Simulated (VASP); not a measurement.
Input:

```xyz
3
Lattice="2.2800 -3.9491 0.0000 2.2800 3.9491 0.0000 0.0000 0.0000 6.9800" Properties=species:S:1:pos:R:3 pbc="T T T"
Pb     0.0000     0.0000     0.0000
I      2.2800     1.3164     1.8706
I      2.2800    -1.3164     5.1094
```

Method: PBE GGA, VASP's PBE PAW potentials (set 64) (plane waves; VASP). Run with 400 eV cut-off, 6×6×4 Γ-centred mesh, Gaussian smearing of 0.050 eV, potentials Pb_d I.

### Question
Give the stress tensor in GPa (positive for a compressed cell).

### Answer

```
1.45  0.00  0.00
0.00  1.45  0.00
0.00  0.00  1.48
```
The pressure is its mean diagonal, 1.46 GPa.

The compound is PbI2 in the 1T layered structure. The cell was not relaxed at this level.
